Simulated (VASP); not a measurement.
These are PBE GGA, VASP's PBE PAW potentials (set 64) (plane waves; VASP 6.6.1) values and carry that method's errors.

VASP ran on this input.

POSCAR:
```
BAs
1
    0.0000000000     2.4320627981     2.4320627981
    2.4320627981     0.0000000000     2.4320627981
    2.4320627981     2.4320627981     0.0000000000
B As
1 1
Direct
  0.0000000000   0.0000000000   0.0000000000
  0.2500000000   0.2500000000   0.2500000000
```

**INCAR**
```
ALGO = Normal
EDIFF = 1E-6
ENCUT = 520
GGA = PE
ISMEAR = 0
LASPH = .True.
LCHARG = .False.
LMAXMIX = 4
LREAL = .False.
LWAVE = .True.
NELM = 100
PREC = Accurate
SIGMA = 0.05
SYSTEM = BAs
```

### KPOINTS
```
Automatic mesh
0
Gamma
8 8 8
0 0 0
```

POTCAR, in this order: B As (PBE.64 set). Program: vasp_std.

The run wrote:

OSZICAR:
```
       N       E                     dE             d eps       ncg     rms          rms(c)
DAV:   1     0.123003378768E+02    0.12300E+02   -0.39158E+03   464   0.886E+02
DAV:   2    -0.115915471728E+02   -0.23892E+02   -0.22821E+02   736   0.103E+02
DAV:   3    -0.119414599219E+02   -0.34991E+00   -0.34991E+00   552   0.164E+01
DAV:   4    -0.119418717951E+02   -0.41187E-03   -0.41187E-03   672   0.644E-01
DAV:   5    -0.119418719808E+02   -0.18566E-06   -0.18602E-06   536   0.986E-03    0.457E+00
DAV:   6    -0.114543462270E+02    0.48753E+00   -0.16509E+00   480   0.646E+00    0.227E+00
DAV:   7    -0.114074461490E+02    0.46900E-01   -0.16492E-01   648   0.249E+00    0.918E-01
DAV:   8    -0.114013134884E+02    0.61327E-02   -0.20648E-02   504   0.100E+00    0.106E-01
DAV:   9    -0.114016254416E+02   -0.31195E-03   -0.63043E-04   600   0.195E-01    0.589E-02
DAV:  10    -0.114018147400E+02   -0.18930E-03   -0.30036E-04   568   0.127E-01    0.155E-02
DAV:  11    -0.114018209874E+02   -0.62474E-05   -0.12685E-05   688   0.274E-02    0.121E-02
DAV:  12    -0.114018207781E+02    0.20930E-06   -0.25171E-06   480   0.112E-02
   1 F= -.11401821E+02 E0= -.11401821E+02  d E =-.111091E-13
```

OUTCAR:
```
------------------------ aborting loop because EDIFF is reached ----------------------------------------
  FORCE on cell =-STRESS in cart. coord.  units (eV):
  Direction    XX          YY          ZZ          XY          YZ          ZX
  --------------------------------------------------------------------------------------
  Total       -0.6588651     -0.6588651     -0.6588651      0.0000000      0.0000000     -0.0000000
  in kB      -36.6904235    -36.6904235    -36.6904235      0.0000000      0.0000000     -0.0000000
  external PRESSURE =     -36.6904235 kB  Pullay stress =       0.0000000 kB
  volume of cell :       28.77
      direct lattice vectors                 reciprocal lattice vectors
     0.000000000  2.432062798  2.432062798    -0.205586797  0.205586797  0.205586797
     2.432062798  0.000000000  2.432062798     0.205586797 -0.205586797  0.205586797
     2.432062798  2.432062798  0.000000000     0.205586797  0.205586797 -0.205586797
  FREE ENERGIE OF THE ION-ELECTRON SYSTEM (eV)
  ---------------------------------------------------
  free  energy   TOTEN  =       -11.4018207781 eV

  energy  without entropy=      -11.4018207781  energy(sigma->0) =      -11.40182078
```
(Selected blocks of OUTCAR.)

The compound is BAs in the zinc blende structure. The cell was held fixed and is not at this method's equilibrium volume: the negative pressure shows that it is stretched and would shrink if relaxed.
